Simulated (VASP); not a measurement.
Method: optB88-vdW, VASP's PBE PAW potentials (set 64) (plane waves; VASP).

Input for VASP

**INCAR**
```
AGGAC = 0.0
ALGO = Normal
EDIFF = 1E-6
EDIFFG = -0.02
ENCUT = 520
GGA = BO
IBRION = 2
ISIF = 3
ISMEAR = 0
LASPH = .True.
LCHARG = .False.
LREAL = .False.
LUSE_VDW = .True.
LWAVE = .False.
NELM = 100
NSW = 60
PARAM1 = 0.1833333333
PARAM2 = 0.22
PREC = Accurate
SIGMA = 0.05
SYSTEM = Li2S
```

POSCAR:
```
Li2S
1
    0.0000000000     2.8272200709     2.8272200709
    2.8272200709     0.0000000000     2.8272200709
    2.8272200709     2.8272200709     0.0000000000
Li S
2 1
Direct
  0.2500000000   0.2500000000   0.2500000000
  0.7500000000   0.7500000000   0.7500000000
  0.0000000000   0.0000000000   0.0000000000
```

**KPOINTS**
```
K-points
0
G
6 6 6
```

POTCAR, in this order: Li_sv S (PBE.64 set). Program: vasp_std.

Output of the run:

OUTCAR:
```
 ion  position               nearest neighbor table
   1  0.250  0.250  0.250-   3 2.45   3 2.45   3 2.45   3 2.45
   2  0.750  0.750  0.750-   3 2.45   3 2.45   3 2.45   3 2.45
   3  0.000  0.000  0.000-   2 2.45   2 2.45   2 2.45   1 2.45   1 2.45   1 2.45   2 2.45   1 2.45
  LATTYP: Found a face centered cubic cell.
 ALAT       =     5.6544401418
 Subroutine PRICEL returns:
 Original cell was already a primitive cell.
 Subroutine GETGRP returns: Found 48 space group operations
The static configuration has the point symmetry O_h .
The dynamic configuration has the point symmetry O_h .
 Subroutine INISYM returns: Found 48 space group operations
 Subroutine IBZKPT returns following result:
 Found     16 irreducible k-points:

 Following reciprocal coordinates:
            Coordinates               Weight
  0.000000  0.000000  0.000000      1.000000
  0.166667  0.000000  0.000000      8.000000
  0.333333  0.000000  0.000000      8.000000
  0.500000  0.000000  0.000000      4.000000
  0.166667  0.166667  0.000000      6.000000
  0.333333  0.166667  0.000000     24.000000
  0.500000  0.166667  0.000000     24.000000
 -0.333333  0.166667  0.000000     24.000000
...
```

OSZICAR:
```
       N       E                     dE             d eps       ncg     rms          rms(c)
DAV:   1     0.440245421172E+02    0.44025E+02   -0.56631E+03   320   0.117E+03
DAV:   2    -0.347322800466E+01   -0.47498E+02   -0.46052E+02   406   0.203E+02
DAV:   3    -0.899346519954E+01   -0.55202E+01   -0.55035E+01   532   0.586E+01
DAV:   4    -0.929850303754E+01   -0.30504E+00   -0.30481E+00   498   0.140E+01
DAV:   5    -0.930444398922E+01   -0.59410E-02   -0.59402E-02   488   0.188E+00    0.359E+00
DAV:   6    -0.893881947676E+01    0.36562E+00   -0.85415E-01   344   0.416E+00    0.282E+00
DAV:   7    -0.892148251529E+01    0.17337E-01   -0.22577E-01   456   0.237E+00    0.205E+00
DAV:   8    -0.893094925160E+01   -0.94667E-02   -0.36637E-02   402   0.146E+00    0.687E-01
DAV:   9    -0.892977899893E+01    0.11703E-02   -0.44311E-03   422   0.368E-01    0.171E-01
DAV:  10    -0.893008979273E+01   -0.31079E-03   -0.68826E-04   360   0.196E-01    0.109E-01
DAV:  11    -0.893008677075E+01    0.30220E-05   -0.50145E-05   454   0.602E-02    0.402E-02
DAV:  12    -0.893008854036E+01   -0.17696E-05   -0.11623E-05   354   0.236E-02    0.152E-02
DAV:  13    -0.893008831068E+01    0.22968E-06   -0.31683E-07   294   0.653E-03
   1 F= -.89300883E+01 E0= -.89300883E+01  d E =-.893009E+01
       N       E                     dE             d eps       ncg     rms          rms(c)
DAV:   1    -0.893512995398E+01   -0.50414E-02   -0.70129E-02   326   0.198E+00    0.484E-01
DAV:   2    -0.893212488185E+01    0.30051E-02   -0.12471E-02   410   0.826E-01    0.209E-01
DAV:   3    -0.893164869172E+01    0.47619E-03   -0.15966E-03   362   0.253E-01    0.118E-01
DAV:   4    -0.893160654064E+01    0.42151E-04   -0.96066E-05   544   0.733E-02    0.545E-02
DAV:   5    -0.893160130676E+01    0.52339E-05   -0.30449E-05   620   0.452E-02    0.233E-02
DAV:   6    -0.893160106412E+01    0.24264E-06   -0.12461E-06   298   0.132E-02
   2 F= -.89316011E+01 E0= -.89316011E+01  d E =-.151275E-02
       N       E                     dE             d eps       ncg     rms          rms(c)
DAV:   1    -0.893280113589E+01   -0.11998E-02   -0.18774E-02   324   0.102E+00    0.251E-01
DAV:   2    -0.893200409630E+01    0.79704E-03   -0.33068E-03   402   0.429E-01    0.108E-01
DAV:   3    -0.893187834554E+01    0.12575E-03   -0.42363E-04   362   0.130E-01    0.607E-02
DAV:   4    -0.893186608596E+01    0.12260E-04   -0.26176E-05   544   0.382E-02    0.278E-02
DAV:   5    -0.893186419091E+01    0.18950E-05   -0.82496E-06   618   0.235E-02    0.122E-02
DAV:   6    -0.893186418027E+01    0.10644E-07   -0.31038E-07   182   0.677E-03
   3 F= -.89318642E+01 E0= -.89318642E+01  d E =-.177587E-02
```

**OUTCAR**
```
------------------------ aborting loop because EDIFF is reached ----------------------------------------
  FORCE on cell =-STRESS in cart. coord.  units (eV):
  Direction    XX          YY          ZZ          XY          YZ          ZX
  --------------------------------------------------------------------------------------
  Total        0.0141699      0.0141699      0.0141699     -0.0000000      0.0000000     -0.0000000
  in kB        0.4945532      0.4945532      0.4945532     -0.0000000      0.0000000     -0.0000000
  external PRESSURE =       0.4945532 kB  Pullay stress =       0.0000000 kB
  volume of cell :       45.91
      direct lattice vectors                 reciprocal lattice vectors
    -0.000000000  2.841918595  2.841918595    -0.175937481  0.175937481  0.175937481
     2.841918595 -0.000000000  2.841918595     0.175937481 -0.175937481  0.175937481
     2.841918595  2.841918595  0.000000000     0.175937481  0.175937481 -0.175937481
 POSITION                                       TOTAL-FORCE (eV/Angst)
 -----------------------------------------------------------------------------------
      1.42096      1.42096      1.42096         0.000000      0.000000      0.000000
      4.26288      4.26288      4.26288        -0.000000     -0.000000     -0.000000
     -0.00000      0.00000      0.00000         0.000000      0.000000      0.000000
 -----------------------------------------------------------------------------------
    total drift:                                0.000000     -0.000000      0.000000
  FREE ENERGIE OF THE ION-ELECTRON SYSTEM (eV)
  ---------------------------------------------------
  free  energy   TOTEN  =        -8.9318641803 eV

  energy  without entropy=       -8.9318641803  energy(sigma->0) =       -8.93186418

 reached required accuracy - stopping structural energy minimisation
```
(Selected blocks of OUTCAR.)

### CONTCAR
```
Li2S
   1.00000000000000
    -0.0000000000000000    2.8419185946299197    2.8419185946299197
     2.8419185946299197   -0.0000000000000000    2.8419185946299197
     2.8419185946299197    2.8419185946299197    0.0000000000000000
  Li              S
     2     1
Direct
     0.2500000000000000    0.2500000000000000    0.2500000000000000
     0.7500000000000000    0.7500000000000000    0.7500000000000000
     0.0000000000000000    0.0000000000000000    0.0000000000000000
```

The compound is Li2S in the antifluorite structure. This run relaxes it. Symmetry was kept, so distortions that lower it aren't found. The start is the result of an earlier pass.
